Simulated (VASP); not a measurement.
Computed with modified Becke-Johnson potential (mBJ), VASP's PBE PAW potentials (set 64) (plane waves; VASP).

VASP ran on this input.

### POSCAR
```
SnO
1
    3.8200766680     0.0000000000     0.0000000000
    0.0000000000     3.8200766680     0.0000000000
    0.0000000000    -0.0000000000     4.8501703738
Sn O
2 2
Direct
  0.5000000000   0.0000000000   0.7618370859
  0.0000000000   0.5000000000   0.2381629141
  0.5000000000   0.5000000000   0.0000000000
  0.0000000000   0.0000000000   0.0000000000
```

**INCAR**
```
ALGO = Normal
EDIFF = 1E-6
ENCUT = 520
ISIF = 0
ISMEAR = 0
LASPH = .TRUE.
LCHARG = .FALSE.
LMAXMIX = 4
LMIXTAU = .TRUE.
LREAL = .FALSE.
LWAVE = .FALSE.
METAGGA = MBJ
NELM = 200
PREC = Accurate
SIGMA = 0.05
SYSTEM = SnO
```

### KPOINTS
```
Automatic mesh
0
Gamma
7 7 5
0 0 0
```

### KPOINTS_OPT
```
k-points along high-symmetry lines
11
Line-mode
Reciprocal
  0.000000   0.000000   0.000000 ! GAMMA
  0.000000   0.500000   0.000000 ! X

  0.000000   0.500000   0.000000 ! X
  0.500000   0.500000   0.000000 ! M

  0.500000   0.500000   0.000000 ! M
  0.000000   0.000000   0.000000 ! GAMMA

  0.000000   0.000000   0.000000 ! GAMMA
  0.000000   0.000000   0.500000 ! Z

  0.000000   0.000000   0.500000 ! Z
  0.000000   0.500000   0.500000 ! R

  0.000000   0.500000   0.500000 ! R
  0.500000   0.500000   0.500000 ! A

  0.500000   0.500000   0.500000 ! A
  0.000000   0.000000   0.500000 ! Z

  0.000000   0.500000   0.000000 ! X
  0.000000   0.500000   0.500000 ! R

  0.500000   0.500000   0.000000 ! M
  0.500000   0.500000   0.500000 ! A
```

POTCAR, in this order: Sn_d O (PBE.64 set). Program: vasp_std. Read from the step before: WAVECAR.

The run wrote:

**OUTCAR**
```
 ion  position               nearest neighbor table
   1  0.500  0.000  0.762-   3 2.23   4 2.23   3 2.23   4 2.23   2 3.55   2 3.55   2 3.55   2 3.55
                             2 3.71   2 3.71   2 3.71   2 3.71
   2  0.000  0.500  0.238-   3 2.23   4 2.23   4 2.23   3 2.23   1 3.55   1 3.55   1 3.55   1 3.55
                             1 3.71   1 3.71   1 3.71   1 3.71
   3  0.500  0.500  0.000-   1 2.23   2 2.23   1 2.23   2 2.23
   4  0.000  0.000  0.000-   1 2.23   2 2.23   2 2.23   1 2.23
  LATTYP: Found a simple tetragonal cell.
 ALAT       =     3.8200766680
 C/A-ratio  =     1.2696526262
 Subroutine PRICEL returns:
 Original cell was already a primitive cell.
 Subroutine GETGRP returns: Found 16 space group operations
The static configuration has the point symmetry D_2d.
 The point group associated with its full space group is D_4h.
The dynamic configuration has the point symmetry D_2d.
 Subroutine INISYM returns: Found 16 space group operations
 Subroutine IBZKPT returns following result:
 Found     30 irreducible k-points:

 Following reciprocal coordinates:
            Coordinates               Weight
  0.000000  0.000000  0.000000      1.000000
  0.142857  0.000000  0.000000      4.000000
  0.285714  0.000000  0.000000      4.000000
  0.428571  0.000000  0.000000      4.000000
  0.142857  0.142857  0.000000      4.000000
  0.285714  0.142857  0.000000      8.000000
  0.428571  0.142857  0.000000      8.000000
  0.285714  0.285714  0.000000      4.000000
  0.428571  0.285714  0.000000      8.000000
  0.428571  0.428571  0.000000      4.000000
  0.000000  0.000000  0.200000      2.000000
  0.142857  0.000000  0.200000      8.000000
  0.285714  0.000000  0.200000      8.000000
  0.428571  0.000000  0.200000      8.000000
  0.142857  0.142857  0.200000      8.000000
  0.285714  0.142857  0.200000     16.000000
  0.428571  0.142857  0.200000     16.000000
  0.285714  0.285714  0.200000      8.000000
...
```

File OSZICAR:
```
       N       E                     dE             d eps       ncg     rms          rms(c)
DAV:   1     0.597278981259E+03    0.59728E+03   -0.38981E+00  1760   0.191E+01    0.159E+00
DAV:   2     0.596919851119E+03   -0.35913E+00   -0.34625E+00  1608   0.206E+01    0.252E+00
DAV:   3     0.596541867951E+03   -0.37798E+00   -0.28204E-01  1976   0.422E+00    0.308E+00
DAV:   4     0.597251752559E+03    0.70988E+00   -0.28181E-01  1624   0.428E+00    0.271E+00
DAV:   5     0.598601634646E+03    0.13499E+01   -0.61848E-01  1472   0.518E+00    0.125E+00
DAV:   6     0.598872813045E+03    0.27118E+00   -0.67004E-02  1784   0.195E+00    0.987E-01
DAV:   7     0.599309483969E+03    0.43667E+00   -0.14851E-02  1704   0.858E-01    0.647E-01
DAV:   8     0.599510758536E+03    0.20127E+00   -0.36739E-02  1664   0.182E+00    0.361E-01
DAV:   9     0.599598730863E+03    0.87972E-01   -0.11125E-02  1520   0.712E-01    0.195E-01
DAV:  10     0.599578211745E+03   -0.20519E-01   -0.14368E-02  1800   0.679E-01    0.115E-01
DAV:  11     0.599722912586E+03    0.14470E+00   -0.69714E-03  1616   0.722E-01    0.582E-02
DAV:  12     0.599679956615E+03   -0.42956E-01   -0.97830E-04  1784   0.258E-01    0.312E-02
DAV:  13     0.599684739544E+03    0.47829E-02   -0.36673E-04  1512   0.129E-01    0.362E-02
DAV:  14     0.599664236686E+03   -0.20503E-01   -0.15925E-04  1496   0.113E-01    0.167E-02
DAV:  15     0.599678332419E+03    0.14096E-01   -0.26846E-05  1536   0.515E-02    0.832E-03
DAV:  16     0.599677181413E+03   -0.11510E-02   -0.20063E-05  1680   0.405E-02    0.515E-03
DAV:  17     0.599676251154E+03   -0.93026E-03   -0.72055E-07  1200   0.777E-03    0.546E-03
DAV:  18     0.599677586392E+03    0.13352E-02   -0.57258E-07   816   0.576E-03    0.369E-03
DAV:  19     0.599680018419E+03    0.24320E-02   -0.94291E-07  1048   0.666E-03    0.142E-03
DAV:  20     0.599680656023E+03    0.63760E-03   -0.18267E-07   760   0.430E-03    0.102E-03
DAV:  21     0.599681026507E+03    0.37048E-03   -0.55092E-08   720   0.298E-03    0.667E-04
DAV:  22     0.599681199940E+03    0.17343E-03   -0.51115E-08   720   0.247E-03    0.406E-04
DAV:  23     0.599681486083E+03    0.28614E-03   -0.28705E-08   720   0.151E-03    0.253E-04
DAV:  24     0.599681547658E+03    0.61575E-04   -0.13390E-08   720   0.122E-03    0.165E-04
DAV:  25     0.599681465312E+03   -0.82346E-04   -0.92585E-09   720   0.897E-04    0.154E-04
DAV:  26     0.599681533045E+03    0.67733E-04   -0.42049E-09   720   0.755E-04    0.883E-05
DAV:  27     0.599681648371E+03    0.11533E-03   -0.20751E-09   720   0.474E-04    0.816E-05
DAV:  28     0.599681638264E+03   -0.10106E-04   -0.94233E-10   720   0.316E-04    0.547E-05
DAV:  29     0.599681637152E+03   -0.11121E-05   -0.33203E-10   720   0.181E-04    0.555E-05
DAV:  30     0.599681632749E+03   -0.44028E-05   -0.18344E-10   720   0.144E-04    0.477E-05
DAV:  31     0.599681638556E+03    0.58068E-05   -0.12211E-10   720   0.114E-04    0.585E-05
DAV:  32     0.599681599587E+03   -0.38969E-04   -0.19726E-10   720   0.144E-04    0.220E-05
DAV:  33     0.599681593682E+03   -0.59054E-05   -0.10062E-10   720   0.948E-05    0.149E-05
DAV:  34     0.599681586312E+03   -0.73699E-05   -0.39799E-11   720   0.672E-05    0.763E-06
DAV:  35     0.599681589873E+03    0.35614E-05   -0.21999E-11   720   0.491E-05    0.102E-05
DAV:  36     0.599681591914E+03    0.20413E-05   -0.14422E-11   720   0.386E-05    0.792E-06
DAV:  37     0.599681588669E+03   -0.32457E-05   -0.11321E-11   720   0.305E-05    0.503E-06
DAV:  38     0.599681588870E+03    0.20098E-06   -0.59037E-12   720   0.225E-05
   1 F= 0.59968159E+03 E0= 0.59968159E+03  d E =-.928147E-13
       N       E                     dE             ncg
       N       E                     dE             ncg
       N       E                     dE             ncg
       N       E                     dE             ncg
```

**OUTCAR**
```
------------------------ aborting loop because EDIFF is reached ----------------------------------------
  volume of cell :       70.78
      direct lattice vectors                 reciprocal lattice vectors
     3.820076668  0.000000000  0.000000000     0.261774851  0.000000000  0.000000000
     0.000000000  3.820076668  0.000000000     0.000000000  0.261774851  0.000000000
     0.000000000  0.000000000  4.850170374     0.000000000  0.000000000  0.206178324
 POSITION                                       TOTAL-FORCE (eV/Angst)
 -----------------------------------------------------------------------------------
      1.91004      0.00000      3.69504         0.000000     -0.000000     -7.699122
      0.00000      1.91004      1.15513        -0.000000     -0.000000      7.699122
      1.91004      1.91004      0.00000        -0.000000      0.000000      0.000000
      0.00000      0.00000      0.00000         0.000000     -0.000000      0.000000
 -----------------------------------------------------------------------------------
    total drift:                                0.000000      0.000000     -0.000000
  FREE ENERGIE OF THE ION-ELECTRON SYSTEM (eV)
  ---------------------------------------------------
  free  energy   TOTEN  =       599.6815888695 eV

  energy  without entropy=      599.6815888695  energy(sigma->0) =      599.68158887

     CMBJ =    1.0000

     CMBJA=   -0.0120

     CMBJB=    1.0230

     CMBJE=    0.5000

    CMBJ =    1.2931
```
(Selected blocks of OUTCAR.)

**OUTCAR**
```
 val. band max:        7.7277605211   @ k =   0.0000   0.0000   0.0000

 cond. band min:       8.2033388026   @ k =   0.4286   0.4286   0.0000


 Fermi energy:         7.9574855455

 k-point     1 :       0.0000    0.0000    0.0000
  band No.  band energies     occupation
      1     -15.2511      2.00000
      2     -14.7569      2.00000
      3     -14.7129      2.00000
      4     -14.7129      2.00000
      5     -14.6390      2.00000
      6     -14.6049      2.00000
      7     -14.6049      2.00000
      8     -14.5918      2.00000
      9     -14.5848      2.00000
     10     -14.5699      2.00000
     11     -13.7769      2.00000
     12     -11.4716      2.00000
     13       0.0172      2.00000
     14       1.0369      2.00000
     15       1.0746      2.00000
     16       1.0746      2.00000
     17       3.6423      2.00000
     18       3.9276      2.00000
     19       3.9276      2.00000
     20       7.7278      2.00000
     21      10.2749      0.00000
     22      12.4054      0.00000
     23      12.4054      0.00000
     24      12.7462      0.00000

 k-point     2 :       0.1429    0.0000    0.0000
  band No.  band energies     occupation
      1     -15.2387      2.00000
      2     -14.7650      2.00000
      3     -14.7120      2.00000
      4     -14.7105      2.00000
      5     -14.7080      2.00000
      6     -14.6413      2.00000
      7     -14.6077      2.00000
      8     -14.5959      2.00000
      9     -14.5791      2.00000
     10     -14.5382      2.00000
     11     -13.6007      2.00000
     12     -11.5559      2.00000
     13      -0.0768      2.00000
     14       1.0522      2.00000
     15       1.1982      2.00000
     16       1.2123      2.00000
     17       3.4074      2.00000
     18       3.7626      2.00000
     19       3.8040      2.00000
     20       7.5779      2.00000
     21      10.7941      0.00000
     22      11.2906      0.00000
     23      12.5410      0.00000
     24      13.2300      0.00000
...
```

The 7×7×5 mesh misses M, where the band path puts the conduction band minimum, at 8.008 eV. The indirect gap from Γ to M is thus 0.28 eV, smaller than the mesh's band edges above suggest.

mBJ is a potential without an energy functional, so only the levels count. Unless said otherwise, spin-orbit coupling is left out, though it shifts the bands of the heavy elements here.

The compound is SnO in the litharge structure. This cell is one point of a volume scan, at 1.03 of the reference volume.
